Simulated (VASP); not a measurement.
Computed with PBE GGA, VASP's PBE PAW potentials (set 64) (plane waves; VASP).

A VASP calculation is set up with these files.

POSCAR:
```
MnO2
4.4311290
  1.0000000573   0.0000000000   0.0000000000
  0.0000000000   1.0000000573   0.0000000000
  0.0000000000   0.0000000000   0.6488095950
Mn O
2 4
Direct
  0.0000000000   0.0000000000   0.0000000000
  0.5000000000   0.5000000000   0.5000000000
  0.3042553648   0.3042553648   0.0000000000
  0.8042553648   0.1957446352   0.5000000000
  0.1957446352   0.8042553648   0.5000000000
  0.6957446352   0.6957446352   1.0000000000
```

### KPOINTS
```
k-points along high-symmetry lines
8
Line-mode
Reciprocal
  0.000000   0.000000   0.000000 ! GAMMA
  0.500000   0.500000   0.000000 ! Y

  0.500000   0.500000   0.000000 ! Y
  0.500000   0.500000   0.000000 ! C_0

  0.500000  -0.500000   0.000000 ! SIGMA_0
  0.000000   0.000000   0.000000 ! GAMMA

  0.000000   0.000000   0.000000 ! GAMMA
  0.000000   0.000000   0.500000 ! Z

  0.000000   0.000000   0.500000 ! Z
  0.500000  -0.500000   0.500000 ! A_0

  0.500000   0.500000   0.500000 ! E_0
  0.500000   0.500000   0.500000 ! T

  0.500000   0.500000   0.500000 ! T
  0.500000   0.500000   0.000000 ! Y

  0.000000   0.000000   0.000000 ! GAMMA
  0.500000   0.000000   0.000000 ! S

  0.500000   0.000000   0.000000 ! S
  0.500000   0.000000   0.500000 ! R

  0.500000   0.000000   0.500000 ! R
  0.000000   0.000000   0.500000 ! Z

  0.000000   0.000000   0.500000 ! Z
  0.500000   0.500000   0.500000 ! T
```

INCAR:
```
SYSTEM = MnO2
PREC = Accurate
ENCUT = 520
EDIFF = 1E-7
NELM = 100
ALGO = Normal
LREAL = .FALSE.
LASPH = .TRUE.
ISMEAR = 0
SIGMA = 0.05
GGA = PE
LMAXMIX = 4
ISPIN = 2
MAGMOM = 2.5 -2.5 -0.0 0.0 0.0 -0.0
LORBIT = 11
LWAVE = .FALSE.
LCHARG = .FALSE.
ICHARG = 11
```

POTCAR, in this order: Mn_pv O (PBE.64 set). Program: vasp_std. Read from the step before: CHGCAR.

What VASP printed:

### OUTCAR
```
 ion  position               nearest neighbor table
   1  0.000  0.000  0.000-   4 1.89   5 1.89   4 1.89   5 1.89   3 1.91   6 1.91
   2  0.500  0.500  0.500-   3 1.89   6 1.89   3 1.89   6 1.89   5 1.91   4 1.91
   3  0.304  0.304  0.000-   2 1.89   2 1.89   1 1.91
   4  0.804  0.196  0.500-   1 1.89   1 1.89   2 1.91
   5  0.196  0.804  0.500-   1 1.89   1 1.89   2 1.91
   6  0.696  0.696  0.000-   2 1.89   2 1.89   1 1.91
  LATTYP: Found a simple tetragonal cell.
 ALAT       =     4.4311292541
 C/A-ratio  =     0.6488095578
 Subroutine PRICEL returns:
 Original cell was already a primitive cell.
 Subroutine GETGRP returns: Found 16 space group operations
The static configuration has the point symmetry D_2h.
 The point group associated with its full space group is D_4h.
The dynamic configuration has the point symmetry D_2h.
The overall configuration has the point symmetry D_2h.
 Subroutine INISYM returns: Found 16 space group operations
   k-points           NKPTS =     88   k-points in BZ     NKDIM =     88   number of bands    NBANDS=     30
   number of dos      NEDOS =    301   number of ions     NIONS =      6
   total plane-waves  NPLWV =  31104
   dimension x,y,z NGX =    36 NGY =   36 NGZ =   24
   dimension x,y,z NGXF=    72 NGYF=   72 NGZF=   48
   ions per type =               2   4
   PREC   = accura    normal or accurate (medium, high low for compatibility)
   ISTART =      0    job   : 0-new  1-cont  2-samecut
   ICHARG =     11    charge: 1-file 2-atom 10-const
   ISPIN  =      2    spin polarized calculation?
   LNONCOLLINEAR =      F non collinear calculations
   LSORBIT =      F    spin-orbit coupling
   INIWAV =      1    electr: 0-lowe 1-rand  2-diag
   ENCUT  =  520.0 eV  38.22 Ry    6.18 a.u.   8.24  8.24  5.35*2*pi/ulx,y,z
   NELM   =    100;   NELMIN=  2; NELMDL= -5     # of ELM steps
   EDIFF  = 0.1E-06   stopping-criterion for ELM
   LREAL  =      F    real-space projection
   NLSPLINE    = F    spline interpolate recip. space projectors
   LMAXMIX     =    4 max onsite mixed and CHGCAR
   VOSKOWN=      0    Vosko Wilk Nusair interpolation
   EDIFFG = 0.1E-05   stopping-criterion for IOM
   NSW    =      0    number of steps for IOM
...
```

OSZICAR:
```
       N       E                     dE             d eps       ncg     rms          rms(c)
DAV:   1     0.579164241181E+03    0.57916E+03   -0.29754E+04 10720   0.206E+03
DAV:   2     0.798539753086E+01   -0.57118E+03   -0.54616E+03 11736   0.565E+02
DAV:   3    -0.448928216343E+02   -0.52878E+02   -0.50049E+02 13020   0.167E+02
DAV:   4    -0.473036979030E+02   -0.24109E+01   -0.19589E+01 12446   0.304E+01
DAV:   5    -0.473668868572E+02   -0.63189E-01   -0.61370E-01 11608   0.481E+00
DAV:   6    -0.473682426314E+02   -0.13558E-02   -0.13552E-02 11480   0.734E-01
DAV:   7    -0.473682861655E+02   -0.43534E-04   -0.43534E-04 12942   0.133E-01
DAV:   8    -0.473682873244E+02   -0.11589E-05   -0.11587E-05 11638   0.225E-02
DAV:   9    -0.473682873743E+02   -0.49905E-07   -0.50115E-07  9624   0.461E-03
   1 F= -.47368287E+02 E0= -.47366408E+02  d E =-.375858E-02  mag=     0.0000
```

OUTCAR:
```



 magnetization (x)

# of ion       s       p       d       tot
------------------------------------------
    1        0.016   0.021   2.405   2.443
    2       -0.016  -0.021  -2.405  -2.443
    3       -0.001   0.006   0.000   0.005
    4        0.001  -0.006   0.000  -0.005
    5        0.001  -0.006   0.000  -0.005
    6       -0.001   0.006   0.000   0.005
--------------------------------------------------
tot          0.000   0.000  -0.000  -0.000
```
(Selected blocks of OUTCAR.)

### OUTCAR
```
 val. band max:        5.0775039230   @ k =   0.2857  -0.2857   0.0000

 cond. band min:       5.1073257231   @ k =   0.0000   0.0000   0.5000



 spin component 1

 k-point     1 :       0.0000    0.0000    0.0000
  band No.  band energies     occupation
      1     -45.4446      1.00000
      2     -45.3543      1.00000
      3     -45.2720      1.00000
      4     -42.6038      1.00000
      5     -42.5579      1.00000
      6     -42.5279      1.00000
      7     -14.6316      1.00000
      8     -12.8156      1.00000
      9     -12.5180      1.00000
     10     -12.4161      1.00000
     11      -2.4943      1.00000
     12      -1.6461      1.00000
     13      -1.0166      1.00000
     14      -0.4163      1.00000
     15       0.0267      1.00000
     16       1.2323      1.00000
     17       1.3105      1.00000
     18       1.8096      1.00000
     19       2.8393      1.00000
     20       2.8915      1.00000
     21       3.5636      1.00000
     22       3.5720      1.00000
     23       4.0565      1.00000
     24       4.1261      1.00000
     25       4.7538      1.00000
     26       4.9411      0.99999
     27       5.5357      0.00000
     28       6.2705      0.00000
     29       7.1105      0.00000
     30       8.2637      0.00000

 k-point     2 :       0.0714    0.0714    0.0000
  band No.  band energies     occupation
      1     -45.4446      1.00000
      2     -45.3543      1.00000
      3     -45.2720      1.00000
      4     -42.6038      1.00000
      5     -42.5579      1.00000
      6     -42.5279      1.00000
      7     -14.5938      1.00000
      8     -12.8540      1.00000
      9     -12.5277      1.00000
     10     -12.4261      1.00000
     11      -2.4401      1.00000
     12      -1.5801      1.00000
     13      -0.9545      1.00000
     14      -0.4191      1.00000
     15       0.0537      1.00000
     16       1.0861      1.00000
     17       1.3328      1.00000
...
```

The density is held fixed in this step, so its total energy and stress have no physical meaning.

The compound is MnO2 in the rutile structure, with antiferromagnetic order. It was relaxed first. PBE makes it a metal here: band 26 is filled at Γ but empty at (0.5, 0.5, 0). The printed "val. band max" and "cond. band min" are therefore just the highest filled and lowest empty levels on the path, and their difference is no band gap.
